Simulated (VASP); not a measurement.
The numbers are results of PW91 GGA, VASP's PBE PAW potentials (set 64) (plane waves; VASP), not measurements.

Input for VASP

POSCAR:
```
TiC
1
    0.0000000000     2.1678806337     2.1678806337
    2.1678806337     0.0000000000     2.1678806337
    2.1678806337     2.1678806337     0.0000000000
Ti C
1 1
Direct
  0.0000000000   0.0000000000   0.0000000000
  0.5000000000   0.5000000000   0.5000000000
```

**KPOINTS**
```
k-points along high-symmetry lines
15
Line-mode
Reciprocal
  0.000000   0.000000   0.000000 ! GAMMA
  0.500000   0.000000   0.500000 ! X

  0.500000   0.000000   0.500000 ! X
  0.625000   0.250000   0.625000 ! U

  0.375000   0.375000   0.750000 ! K
  0.000000   0.000000   0.000000 ! GAMMA

  0.000000   0.000000   0.000000 ! GAMMA
  0.500000   0.500000   0.500000 ! L

  0.500000   0.500000   0.500000 ! L
  0.500000   0.250000   0.750000 ! W

  0.500000   0.250000   0.750000 ! W
  0.500000   0.000000   0.500000 ! X
```

INCAR:
```
SYSTEM=TiC
PREC=Accurate; ENCUT=520; LREAL=.FALSE.
LASPH=.TRUE.; ICHARG=11
EDIFF=1E-7; NELM=100; ALGO=Normal
LMAXMIX=4
ISMEAR=0; SIGMA=0.05
GGA=91
LWAVE=.FALSE.; LCHARG=.FALSE.; LORBIT=11
```

POTCAR, in this order: Ti_sv C (PBE.64 set). Program: vasp_std. Read from the step before: CHGCAR.

The resulting files:

File OUTCAR:
```
 ion  position               nearest neighbor table
   1  0.000  0.000  0.000-   2 2.17   2 2.17   2 2.17   2 2.17   2 2.17   2 2.17
   2  0.500  0.500  0.500-   1 2.17   1 2.17   1 2.17   1 2.17   1 2.17   1 2.17
  LATTYP: Found a face centered cubic cell.
 ALAT       =     4.3357612674
 Subroutine PRICEL returns:
 Original cell was already a primitive cell.
 Subroutine GETGRP returns: Found 48 space group operations
The static configuration has the point symmetry O_h .
The dynamic configuration has the point symmetry O_h .
 Subroutine INISYM returns: Found 48 space group operations
   k-points           NKPTS =     90   k-points in BZ     NKDIM =     90   number of bands    NBANDS=     12
   number of dos      NEDOS =    301   number of ions     NIONS =      2
   total plane-waves  NPLWV =  13824
   dimension x,y,z NGX =    24 NGY =   24 NGZ =   24
   dimension x,y,z NGXF=    48 NGYF=   48 NGZF=   48
   ions per type =               1   1
   PREC   = accura    normal or accurate (medium, high low for compatibility)
   ISTART =      0    job   : 0-new  1-cont  2-samecut
   ICHARG =     11    charge: 1-file 2-atom 10-const
   ISPIN  =      1    spin polarized calculation?
   LNONCOLLINEAR =      F non collinear calculations
   LSORBIT =      F    spin-orbit coupling
   INIWAV =      1    electr: 0-lowe 1-rand  2-diag
   ENCUT  =  520.0 eV  38.22 Ry    6.18 a.u.   5.70  5.70  5.70*2*pi/ulx,y,z
   NELM   =    100;   NELMIN=  2; NELMDL= -5     # of ELM steps
   EDIFF  = 0.1E-06   stopping-criterion for ELM
   LREAL  =      F    real-space projection
   NLSPLINE    = F    spline interpolate recip. space projectors
   LMAXMIX     =    4 max onsite mixed and CHGCAR
   VOSKOWN=      0    Vosko Wilk Nusair interpolation
   EDIFFG = 0.1E-05   stopping-criterion for IOM
   NSW    =      0    number of steps for IOM
   NBLOCK =      1;   KBLOCK =      1    inner block; outer block
   IBRION =     -1    ionic relax: 0-MD 1-quasi-New 2-CG
   NFREE  =      0    steps in history (QN), initial steepest desc. (CG)
   ISIF   =      2    stress and relaxation
   ISYM   =      2    0-nonsym 1-usesym 2-fastsym
   TEIN   =    0.0    initial temperature
   TEBEG  =    0.0;   TEEND  =   0.0 temperature during run
...
```

**OSZICAR**
```
       N       E                     dE             d eps       ncg     rms          rms(c)
DAV:   1     0.118101280268E+03    0.11810E+03   -0.87065E+03  2164   0.162E+03
DAV:   2    -0.746864697953E+01   -0.12557E+03   -0.12030E+03  2272   0.383E+02
DAV:   3    -0.156497020251E+02   -0.81811E+01   -0.77033E+01  3112   0.901E+01
DAV:   4    -0.158847765531E+02   -0.23507E+00   -0.23175E+00  2680   0.143E+01
DAV:   5    -0.158934878896E+02   -0.87113E-02   -0.87019E-02  3040   0.223E+00
DAV:   6    -0.158936326887E+02   -0.14480E-03   -0.14480E-03  2616   0.257E-01
DAV:   7    -0.158936352190E+02   -0.25303E-05   -0.25300E-05  3136   0.279E-02
DAV:   8    -0.158936352523E+02   -0.33319E-07   -0.33830E-07  2104   0.300E-03
   1 F= -.15893635E+02 E0= -.15892941E+02  d E =-.138852E-02
```

File OUTCAR:
```
 val. band max:        9.6201060542   @ k =   0.5000   0.0536   0.5536

 cond. band min:       9.6579946134   @ k =   0.0714   0.0000   0.0714



 k-point     1 :       0.0000    0.0000    0.0000
  band No.  band energies     occupation
      1     -47.1230      2.00000
      2     -23.2627      2.00000
      3     -23.2627      2.00000
      4     -23.2627      2.00000
      5      -3.0101      2.00000
      6      10.0066      0.00000
      7      10.0066      0.00000
      8      10.0066      0.00000
      9      10.9909      0.00000
     10      10.9909      0.00000
     11      11.0013      0.00000
     12      11.0091      0.00000

 k-point     2 :       0.0357    0.0000    0.0357
  band No.  band energies     occupation
      1     -47.1218      2.00000
      2     -23.2686      2.00000
      3     -23.2648      2.00000
      4     -23.2648      2.00000
      5      -2.9718      2.00000
      6       9.8901      0.00000
      7       9.8901      0.00000
      8       9.9702      0.00000
      9      10.1200      0.00000
     10      11.0204      0.00000
     11      11.1399      0.00000
     12      11.1399      0.00000

 k-point     3 :       0.0714    0.0000    0.0714
  band No.  band energies     occupation
      1     -47.1182      2.00000
      2     -23.2861      2.00000
      3     -23.2709      2.00000
      4     -23.2709      2.00000
      5      -2.8591      2.00000
      6       9.2500      2.00000
      7       9.6580      0.75690
      8       9.6580      0.75688
      9       9.8647      0.00000
     10      11.0541      0.00000
     11      11.4658      0.00000
     12      11.4658      0.00000

 k-point     4 :       0.1071    0.0000    0.1071
  band No.  band energies     occupation
      1     -47.1125      2.00000
      2     -23.3139      2.00000
      3     -23.2808      2.00000
      4     -23.2808      2.00000
      5      -2.6780      2.00000
      6       8.4167      2.00000
      7       9.4231      2.00000
...
```

The density is held fixed in this step, so its total energy and stress have no physical meaning.

The compound is TiC in the rock salt structure. It was relaxed first. It is a metal here: bands 6 to 8 are empty at Γ and filled further along the path, so the lines "val. band max" and "cond. band min" don't mark a band gap.
